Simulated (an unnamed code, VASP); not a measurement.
# HfAs2S2 (arsenene under 1T-HfS2, AB): VASP beside the unnamed code

Wanted: the spread between two codes on one cell, functional and k mesh. Of the first pair: The structure shown is the start of the unnamed-code relaxation below; VASP solves that cell, so the two are compared at the walk's first step.

Calculated with the unnamed code; plane waves, with VASP 6.6.1 beside it; PBE with D3(BJ).

## Step 1: The starting structure

The cell holds 5 atoms: 2 As, 2 S and 1 Hf. Its edges and angles: a = 3.625 Å, b = 3.625 Å, c = 39.024 Å, α = 90.0°, β = 90.0°, γ = 120.0°. Vacuum lies along c. The height across the vacuum is the one that the program set for its solve, not the one typed.

## Step 2: unnamed code: relaxation, PBE with D3(BJ)

The unnamed code runs on its default PAW (the set named soft_2) files.

The two programs are compared at the cell with which this relaxation starts, whose forces are those of its first step.

The input, input.yaml:

```yaml
crystal:
  lattice:
    - [3.625, 0.0, 0.0]
    - [-1.8125, 3.1393420887, 0.0]
    - [0.0, 0.0, 25.6121591907]
  atoms:
    - { symbol: As, position: [0.6666666667, 0.3333333333, 0.3513955982] }
    - { symbol: As, position: [0.3333333333, 0.6666666667, 0.4060571357] }
    - { symbol: S, position: [0.0, 0.0, 0.5231890018] }
    - { symbol: Hf, position: [0.3333333333, 0.6666666667, 0.5858967018] }
    - { symbol: S, position: [0.6666666667, 0.3333333333, 0.6486044018] }
  periodic: [true, true, false]
kpoints:
  mp_grid: { grid: [12, 12, 1] }
hamiltonian:
  xc: pbe
  dispersion: d3bj
scf:
  occupations: { method: fermi_dirac, width: 0.05 }
  convergence: { dr2_threshold: 1.0e-09 }
relax:
  f_tol: 0.004
  max_steps: 90
  cell: {}
output:
  write_potential: true
  write_density: true
  volumetric_format: npy
```

Command:

```bash
> dft run input.yaml --threads 8 --pin off --max-ram 12288MiB --backend cpu --events-out ev --progress --plain --runs-dir out
```

Numbers of over 12 decimals in the logs are rounded to 6 here.

Output:

```text
Warning: crystal.periodic: the lattice vector that does not repeat stood 0.000° off the slab's normal, 25.612 Å along it as the deck builds it. The run solves the slab on a vector along the normal, 39.024 Å long, with every atom where it was (on the deck's vector they left 18.00 Å outside them, and the widest stretch free of ions among them is 3.00 Å). A fractional position that the run reports is one of the run's ce [...]
Warning: relax.cell: scf.convergence.dr2_threshold = 1e-9 eV is looser than the 1.61192488433e-10 eV advised for a relaxation that steers and ends on the stress (1e-10 eV for each atom of the cell: 5, times the square of relax.cell.stress_2d_tol = 0.05 N/m over 17.6 Å (the atoms' height at the walk's start and 5 Å past either face), 2.839e-2 GPa, over a crystal's default 0.05). What an SCF threshold leaves in a stress goes as its square root, and in the free energy as the threshold itself, and one threshold admits the most on a small cell: [figures from the program's tests cut] Set scf.convergence.dr2_threshold to 1.61192488433e-10 eV or tighter. [rest of the remark cut]
crystal.periodic: the lattice vector that does not repeat stood 0.000° off the slab's normal, 25.612 Å along it as the deck builds it. The run solves the slab on a vector along the normal, 39.024 Å long, with every atom where it was (on the deck's vector they left 18.00 Å outside them, and the widest stretch free of ions among them is 3.00 Å). A fractional position that the run reports is one of the run's cell, which [...]
Engine: dft, aarch64-unknown-linux-gnu
Pseudopotentials: kind: paw
Pseudopotential: As, paw, valence charge 15, recommended cutoff 420 eV (normal), As.paw
Pseudopotential: S, paw, valence charge 6, recommended cutoff 420 eV (normal), S.paw
Pseudopotential: Hf, paw, valence charge 26, recommended cutoff 420 eV (normal), Hf.paw
Functional definition: PBE
  parameter kappa = 0.804
  parameter beta = 0.066725
  exchange = pbe_x(kappa = kappa, mu = beta*pi^2/3)
  correlation = pbe_c(beta = beta)
Crystal: 5 atoms, lattice volume = 444.101 Å³
[...]
SCF iter   8: F=—  HF=-27243.798367 eV  |F-HF|=—  |Δ(HF+E_count)|=   7.56e-9  Δρ=9.20e-7  dr2=5.07e-9  ethr=4.58e-11  ⟨swp⟩=3.2  Hψ=1584  notcnv=0
SCF iter   9: F=-27243.798367 eV  HF=-27243.798367 eV  |F-HF|=5.31e-10  |Δ(HF+E_count)|=  7.89e-10  Δρ=3.29e-7  dr2=5.95e-10  ethr=1.47e-12  ⟨swp⟩=9.9  Hψ=6574  notcnv=0
SCF 7 converged in 9 iterations: F = -27243.798367 eV  dr2 = 5.95e-10
relax step   7: F+E_penalty+E_count = -27243.79836710 eV  Δ(F+E_penalty+E_count) = -1.287e-4 eV  max|allowed force component| = 2.698e-3 eV/Å  Δτ_max = 0.0078 Å  P = -0.026 N/m  Ω = 437.374 Å³  energy of the carried Pulay correction = +2.198e-4 eV  fix = [c, alpha, beta]  reactions: c -0.000 N/m  (9 SCF iters, accepted)
Initial wavefunctions: pseudopotential atomic-orbital guess (no wavefunctions were taken with the density)
iter 1 solved again at ethr=9.04e-8 eV; its pass at ethr=3.10e-3 eV (dr2=6.15e-5 eV) is discarded
SCF iter   1: F=—  HF=-27243.798171 eV  |F-HF|=—  |Δ(HF+E_count)|=         —  Δρ=6.54e-6  dr2=3.57e-8  ethr=9.04e-8  ⟨swp⟩=6.3  Hψ=8353  notcnv=0
preconditioner: auto → LDOS  [insulator: Δε(μ)=0.195 eV  Ē_g=11.121 eV  σ=0.050 eV  W_gap=0.75  n_scr=24 (ndim 8)  ℏωp=11.2 eV  f_vac=0.721  D(μ)=0.29/eV (n_scr^D=4)  ε∞_Penn≈2.0  β→1.0]
SCF iter   2: F=—  HF=-27243.798129 eV  |F-HF|=—  |Δ(HF+E_count)|=   4.21e-5  Δρ=5.16e-6  dr2=7.80e-8  ethr=5.25e-11  ⟨swp⟩=5.2  Hψ=2810  notcnv=0
SCF iter   3: F=—  HF=-27243.798129 eV  |F-HF|=—  |Δ(HF+E_count)|=   2.27e-7  Δρ=2.74e-6  dr2=5.20e-8  ethr=5.25e-11  ⟨swp⟩=3.6  Hψ=1835  notcnv=0
SCF iter   4: F=—  HF=-27243.798129 eV  |F-HF|=—  |Δ(HF+E_count)|=   2.12e-8  Δρ=7.55e-7  dr2=8.19e-9  ethr=5.25e-11  ⟨swp⟩=3.1  Hψ=1742  notcnv=0
SCF iter   5: F=—  HF=-27243.798129 eV  |F-HF|=—  |Δ(HF+E_count)|=  8.99e-10  Δρ=2.68e-7  dr2=1.51e-9  ethr=1.20e-11  ⟨swp⟩=3.1  Hψ=1320  notcnv=0
SCF iter   6: F=-27243.798129 eV  HF=-27243.798129 eV  |F-HF|=1.46e-10  |Δ(HF+E_count)|=  1.13e-10  Δρ=1.31e-7  dr2=2.00e-10  ethr=1.47e-12  ⟨swp⟩=14.9  Hψ=6239  notcnv=0
SCF 8 converged in 6 iterations: F = -27243.798129 eV  dr2 = 2.00e-10
relax step   8: F+E_penalty+E_count = -27243.79812879 eV  Δ(F+E_penalty+E_count) = +2.383e-4 eV  max|allowed force component| = 2.689e-3 eV/Å  Δτ_max = 0.0000 Å  P = -0.025 N/m  Ω = 437.374 Å³  fix = [c, alpha, beta]  reactions: c -0.000 N/m  stress off target by 2.53e-2 N/m on what of the cell is left free  SCF on the basis re-selected at this cell (its energy is not comparable with the rows above)  (6 SCF iters)
basis re-selected at this cell: Δ(F+E_penalty+E_count) = +2.383e-4 eV, ΔP = +0.001 N/m vs the last step (what re-selecting the basis moved, of the pressure what is left beyond the Pulay correction that the steps carried, after the strain that the cell walked since its last selection, with what the two solves' SCF thresholds leave and, on support functions, any second-order correction that the steps lacked; it is no m [...]
WARN: The output density's exchange-correlation potential varies sharply where the density is thin. Do not read a vacuum level from v_tot or v_xc, or from such a field of the output density. On a cell that repeats whose density bears no net charge and no dipole along the vacuum's axis use v_es (v_loc + v_h of the components); under efield.dipole_correction with no amplitude use v_es + v_field, which holds any externa [...]
SCF converged after 6 iterations
Free energy (F): -27243.798129 eV
Harris-Foulkes:  -27243.798129 eV  (|F-HF|=1.46e-10)
Internal energy: -27243.795022 eV  (E = F + TS)
E sigma→0 (E₀):  -27243.796575 eV
Entropy (-TS):   -0.003107 eV (-0.621 meV/atom)
Fermi energy:    -5.299168 eV
--- Per-component energies (eV) ---
  E_band       = -1703.522584
  E_kinetic    = 839.270853
  E_local      = -258117.387644  (includes V_loc(G=0)·N_el)
  E_nonlocal   = -2528.269079
  E_hartree    = 128410.183940
  E_xc         = -652.164816
  E_vxc        = -598.568569  (∫ρ·V_xc dr)
  E_paw        = -11796.603578  (= ΣΔE_a)
  E_vpaw       = 1881.067915  (= ΣTr[D̂ρ^β])
  E_aug_tail   = 0.000016  (compensation charges beyond the density's cutoff)
  E_ewald      = 116602.561698
  E_disp       = -1.386410  (pairwise vdW)
  E_smearing   = -0.003107  (= −TS)
  E_closure    = -0.000000  (closes the sum)
  Σ components = -27243.798129   (vs F -27243.798129, Δ=0.00e0)
--- Forces (eV/Å), atoms counted from 1 ---
  atom   1  As     0.00000000     0.00000000     0.00268854
  atom   2  As     0.00000000    -0.00000000    -0.00122439
  atom   3  S      0.00000000     0.00000000    -0.00011413
  atom   4  Hf     0.00000000    -0.00000000    -0.00110788
  atom   5  S      0.00000000    -0.00000000    -0.00024366
  max |Σ_I F_I| component: 1.53e-6 eV/Å
--- 2D stress c σ (N/m, compression-positive) ---
       -0.025260      -0.000000      -0.000000
       -0.000000      -0.025260       0.000000
       -0.000000       0.000000      -0.000000
  P = ½ c Tr σ = -0.0253 N/m
--- Band table (eV; the first three rows and the last of 19) ---
  k-point 0: bands = ["-68.1894", "-40.5292", "-40.5292", "-40.4903", "-40.4903", "-40.4422", "-40.4158", "-40.4158", "-40.3791", "-40.3641", "-40.3641", "-36.8785", "-36.7651", "-36.7651", "-19.2741", "-18.8922", "-18.3705", "-18.1468", "-18.1276", "-18.1276", "-18.1171", "-18.1171", "-18.1073", "-17.6298", "-12.6298", "-10.5107", "-8.9164", "-8.9164", "-7.4811", "-6.3145", "-6.3145", "-5.5696", "-5.3841", "-5.3841", "-4.2408", "-4.2408", "-3.6220", "-3.1820", "-1.8764", "-1.8764", "-0.7517"]
  k-point 1: bands = ["-68.1889", "-40.5290", "-40.5272", "-40.4897", "-40.4887", "-40.4420", "-40.4168", "-40.4157", "-40.3799", "-40.3661", "-40.3642", "-36.8757", "-36.7797", "-36.7684", "-19.1945", "-18.8005", "-18.3622", "-18.1460", "-18.1266", "-18.1238", "-18.1179", "-18.1173", "-18.1090", "-17.6393", "-12.6126", "-10.4240", "-9.1218", "-8.8746", "-7.3044", "-6.8459", "-6.5204", "-6.2541", "-5.5907", "-5.5288", "-4.2206", "-3.9846", "-3.3934", "-2.6649", "-1.9429", "-1.6670", "-1.0606"]
  k-point 2: bands = ["-68.1875", "-40.5285", "-40.5216", "-40.4881", "-40.4843", "-40.4414", "-40.4198", "-40.4153", "-40.3830", "-40.3715", "-40.3646", "-36.8680", "-36.8191", "-36.7773", "-18.9743", "-18.5311", "-18.3355", "-18.1439", "-18.1239", "-18.1209", "-18.1182", "-18.1132", "-18.1077", "-17.6656", "-12.6079", "-10.1944", "-9.4745", "-8.7745", "-7.8882", "-7.6220", "-6.9517", "-6.9091", "-6.0495", "-5.5446", "-4.3971", "-3.4596", "-3.2007", "-2.8190", "-1.4918", "-1.2650", "-1.0059"]
  k-point 18: bands = ["-68.1810", "-40.5276", "-40.4798", "-40.4661", "-40.4633", "-40.4433", "-40.4372", "-40.4331", "-40.4015", "-40.3913", "-40.3681", "-36.9121", "-36.9119", "-36.8307", "-18.2433", "-18.2351", "-18.1354", "-18.1335", "-18.1256", "-18.1256", "-18.1110", "-17.6566", "-17.6210", "-15.3440", "-15.3205", "-10.1307", "-9.8584", "-9.8487", "-9.7692", "-8.3432", "-8.3057", "-8.2569", "-7.3754", "-7.2793", "-3.4399", "-3.4173", "-2.7326", "-2.5808", "-1.1561", "-0.8440", "-0.3313"]
  the weakly bound empty levels are not read free of the cell's end (no_gap_told)
--- Relaxed structure (7 steps of the walk, 7 accepted, 1 SCFs on fresh bases) ---
  F+E_penalty+E_count = -27243.79812879 eV   max|allowed force component| = 2.689e-3 eV/Å   (the final SCF, on the basis selected at the relaxed cell)
  cell:  # Å, volume = 437.3744 Å³
    - [3.597441, 0, 0]
    - [-1.798721, 3.115475, 0]
    - [0, 0, 39.024318]
  atoms:
    - { symbol: As, position: [0.666667, 0.333333, 0.232180] }
    - { symbol: As, position: [0.333333, 0.666667, 0.267774] }
    - { symbol: S, position: [3.657161091192808e-18, 0, 0.346026] }
    - { symbol: Hf, position: [0.333333, 0.666667, 0.383642] }
    - { symbol: S, position: [0.666667, 0.333333, 0.421099] }
```

Run time: 1.9 min. Hardware: 8 threads of Arm Neoverse N1, shared host.

In the SCF lines HF is the Harris–Foulkes energy and dr2 the Hartree energy of the density residual, in eV; the loop may stop once dr2 is under the threshold and the program's other checks hold. Hψ counts applications of the Hamiltonian.

## Step 3: VASP: single point, PBE with D3(BJ), start cell, pair 1

The same cell, functional, mesh and smearing now go to VASP, with its own data sets.

Lines of VASP's logs that name or quote its potential files are left out.

The input, INCAR:

```
SYSTEM = HfAs2S2
PREC = Accurate
ENCUT = 400
EDIFF = 1E-06
NELM = 120
ISMEAR = -1
SIGMA = 0.05
LREAL = .FALSE.
ALGO = Normal
GGA = PE
IVDW = 12
NBANDS = 22
LASPH = .TRUE.
LORBIT = 11
LWAVE = .FALSE.
LCHARG = .FALSE.
ISIF = 2
LDIPOL = .TRUE.
IDIPOL = 3
DIPOL = 0.5 0.5 0.33
LVHAR = .TRUE.
GGA_COMPAT = .FALSE.
EFERMI = MIDGAP
NELMDL = -8
KPAR = 2
```

The input, POSCAR:

```
HfAs2S2
1.0
    3.6250000000      0.0000000000      0.0000000000
   -1.8125000000      3.1393420000      0.0000000000
    0.0000000000      0.0000000000     39.0243180000
As S Hf
2 2 1
Direct
    0.6666666136      0.3333332272      0.2306254269
    0.3333333864      0.6666667728      0.2665004934
    0.0000000000      0.0000000000      0.3433756357
    0.6666666136      0.3333332272      0.4256873624
    0.3333333864      0.6666667728      0.3845315119
```

The input, KPOINTS:

```
Automatic mesh
0
Gamma
12 12 1
0 0 0
```

The projector-augmented-wave data sets are As, S and Hf_pv (PBE family, release 64).

Command:

```bash
> mpirun -np 2 vasp_std
```

Output:

```text
[banner, memory and clock lines left out]
running    2 mpi-ranks, on    1 nodes
 distrk:  each k-point on    1 cores,    2 groups
 distr:  one band on    1 cores,    1 groups

 POSCAR found type information on POSCAR AsS Hf
 POSCAR found :  3 types and       5 ions
 LDA part: xc-table for (Slater+PW92), standard interpolation
 POSCAR, INCAR and KPOINTS ok, starting setup
 FFT: planning ... GRIDC
 FFT: planning ... GRID_SOFT
 FFT: planning ... GRID
 WAVECAR not read
 entering main loop
       N       E                     dE             d eps       ncg     rms          rms(c)
DAV:   1     0.170116804747E+03    0.17012E+03   -0.10922E+04  1020   0.851E+02
DAV:   2    -0.103451353606E+02   -0.18046E+03   -0.17449E+03  1256   0.177E+02
DAV:   3    -0.332705159732E+02   -0.22925E+02   -0.22729E+02  1030   0.645E+01
DAV:   4    -0.339605070129E+02   -0.68999E+00   -0.68639E+00  1078   0.135E+01
DAV:   5    -0.339855192570E+02   -0.25012E-01   -0.25000E-01  1148   0.244E+00
DAV:   6    -0.339862284512E+02   -0.70919E-03   -0.70901E-03  1118   0.446E-01
DAV:   7    -0.339862678709E+02   -0.39420E-04   -0.39419E-04  1274   0.888E-02
DAV:   8    -0.339862682500E+02   -0.37911E-06   -0.37870E-06   974   0.772E-03    0.416E+01
DAV:   9    -0.320711007319E+02    0.19152E+01   -0.63401E+00  1028   0.957E+00    0.321E+01
DAV:  10    -0.321922517520E+02   -0.12115E+00   -0.29596E+00  1078   0.103E+01    0.842E+00
DAV:  11    -0.319591868753E+02    0.23306E+00   -0.60340E-01  1066   0.643E+00    0.178E+00
DAV:  12    -0.319503444853E+02    0.88424E-02   -0.19139E-01  1072   0.246E+00    0.103E+00
DAV:  13    -0.319499511459E+02    0.39334E-03   -0.47515E-02   958   0.141E+00    0.613E-01
DAV:  14    -0.319515554761E+02   -0.16043E-02   -0.14194E-02  1104   0.106E+00    0.668E-01
[...]
DAV:  23    -0.319491194410E+02   -0.33050E-04   -0.44338E-06  1014   0.848E-03    0.572E-03
DAV:  24    -0.319491308656E+02   -0.11425E-04   -0.56583E-07   710   0.370E-03    0.622E-03
DAV:  25    -0.319491556526E+02   -0.24787E-04   -0.12181E-06   754   0.576E-03    0.829E-03
DAV:  26    -0.319491712173E+02   -0.15565E-04   -0.14720E-06   738   0.500E-03    0.238E-03
DAV:  27    -0.319491732076E+02   -0.19903E-05   -0.20841E-07   580   0.220E-03    0.243E-03
DAV:  28    -0.319491765856E+02   -0.33780E-05   -0.70585E-08   562   0.163E-03    0.359E-04
DAV:  29    -0.319491808142E+02   -0.42286E-05   -0.10356E-07   570   0.116E-03    0.170E-03
DAV:  30    -0.319491809793E+02   -0.16517E-06   -0.16302E-08   508   0.642E-04
   1 F= -.33288355E+02 E0= -.33285323E+02  d E =-.606505E-02
```

OUTCAR, selected parts (step 3):

```text
ion  position               nearest neighbor table
   1  0.667  0.333  0.231-   2 2.52   2 2.52   2 2.52
   2  0.333  0.667  0.267-   1 2.52   1 2.52   1 2.52
   3  0.000  0.000  0.343-   5 2.64   5 2.64   5 2.64
   4  0.667  0.333  0.426-   5 2.64   5 2.64   5 2.64
   5  0.333  0.667  0.385-   4 2.64   4 2.64   4 2.64   3 2.64   3 2.64   3 2.64

  LATTYP: Found a hexagonal cell.
 ALAT       =     3.6250000000
 C/A-ratio  =    10.7653291034

 Subroutine GETGRP returns: Found  6 space group operations
 (whereof  6 operations were pure point group operations)

The static configuration has the point symmetry C_3v.

 Found     19 irreducible k-points:

   k-points           NKPTS =     19   k-points in BZ     NKDIM =     19   number of bands    NBANDS=     22

   dimension x,y,z NGX =    24 NGY =   24 NGZ =  256
   dimension x,y,z NGXF=    48 NGYF=   48 NGZF=  512

   ENCUT  =  400.0 eV  29.40 Ry    5.42 a.u.   5.91  5.91 63.64*2*pi/ulx,y,z

   NELECT =      32.0000    total number of electrons

 k-points in reciprocal lattice and weights: Automatic mesh
   0.00000000  0.00000000  0.00000000       0.007
   0.08333333  0.00000000  0.00000000       0.042
   0.16666667  0.00000000  0.00000000       0.042
   0.25000000  0.00000000  0.00000000       0.042
   0.33333333  0.00000000  0.00000000       0.042
   0.41666667  0.00000000  0.00000000       0.042
   0.50000000  0.00000000  0.00000000       0.021
   0.08333333  0.08333333  0.00000000       0.042
   0.16666667  0.08333333  0.00000000       0.083
[...]
0.33333333  0.25000000  0.00000000       0.083
   0.33333333  0.33333333  0.00000000       0.014

 dipolmoment           0.000000      0.000000      0.012733 electrons x Angstroem

 average (electrostatic) potential at core
       1 -57.2931       2 -57.3195       3 -94.3345       4 -94.2581       5 -46.6756

 E-fermi :  -3.0237

 k-point     1 :       0.0000    0.0000    0.0000
  band No.  band energies     occupation
    ...
     12      -3.7721      2.00000
     13      -3.7721      2.00000
     14      -3.2234      1.96382
     15      -3.0870      1.55963
     16      -3.0870      1.55958
     17      -1.7544      0.00000
     18      -1.7544      0.00000
     19      -1.5995      0.00000
     20      -0.9980      0.00000
     21       0.3667      0.00000
    ...

 k-point     2 :       0.0833    0.0000    0.0000
  band No.  band energies     occupation
    ...
     12      -4.2802      2.00000
     13      -3.9474      2.00000
     14      -3.9364      2.00000
     15      -3.2864      1.98959
     16      -3.1836      1.92144
     17      -1.8028      0.00000
     18      -1.5476      0.00000
     19      -1.3648      0.00000
     20      -0.4582      0.00000
     21       0.2837      0.00000
    ...

 k-point     3 :       0.1667    0.0000    0.0000
  band No.  band energies     occupation
    ...
     12      -5.2175      2.00000
     13      -4.6423      2.00000
     14      -4.2871      2.00000
     15      -3.7303      2.00000
     16      -3.2053      1.94843
     17      -2.0609      0.00000
     18      -1.1141      0.00000
     19      -1.0772      0.00000
     20      -0.6554      0.00000
     21       0.5967      0.00000
    ...

 Edisp (eV)   -1.33917

  Total      -3.49895    -3.49894    -5.84863    -0.00000     0.00000     0.00000
  in kB     -12.62309   -12.62309   -21.10000    -0.00000     0.00000     0.00000
  external pressure =      -15.45 kB  Pullay stress =        0.00 kB

  energy-cutoff  :      400.00
  volume of cell :      444.10
      direct lattice vectors                 reciprocal lattice vectors
     3.625000000  0.000000000  0.000000000     0.275862069  0.159269044  0.000000000
    -1.812500000  3.139342000  0.000000000     0.000000000  0.318538089  0.000000000
     0.000000000  0.000000000 39.024318000     0.000000000  0.000000000  0.025625047

 POSITION                                       TOTAL-FORCE (eV/Angst)
 -----------------------------------------------------------------------------------
      1.81250      1.04645      9.00000         0.000000     -0.000000      0.149033
      0.00000      2.09289     10.40000         0.000000     -0.000000     -0.136782
      0.00000      0.00000     13.40000        -0.000000     -0.000000      1.673591
      1.81250      1.04645     16.61216        -0.000000      0.000000     -1.783791
      0.00000      2.09289     15.00608        -0.000000     -0.000000      0.097948
 -----------------------------------------------------------------------------------
    total drift:                               -0.000000      0.000086      0.000427

  FREE ENERGIE OF THE ION-ELECTRON SYSTEM (eV)
  ---------------------------------------------------
  free  energy   TOTEN  =       -33.2883551630 eV

  energy  without entropy=      -33.2822901151  energy(sigma->0) =      -33.28532264

 vacuum level on the upper side and lower side of the slab         2.509         2.306

 total charge
# of ion       s       p       d       tot
------------------------------------------
    1        1.295   1.365   0.040   2.700
    2        1.302   1.355   0.041   2.698
    3        1.349   2.364   0.000   3.712
    4        1.348   2.361   0.000   3.709
    5        0.295   6.443   1.333   8.071
--------------------------------------------------
tot          5.589  13.888   1.414  20.890

[... 3 further parts left out ...]
```

(Part 1 of 2 ends here.)

[Lines on the potential files, build, host, timing and source positions are cut from VASP's logs without a mark.]

[Logs are printed without paths, hosts, clocks, repeated set-up lines and the standing remarks that a program may print on its own settings, such as how far it seeks lower states.]

[Hosts, paths, dates, database ids (printed as entryN), source tags and the programs' standing remarks are cut or masked in the printed files.]

[VASP runs that did not converge can be left out without a line of their own.]
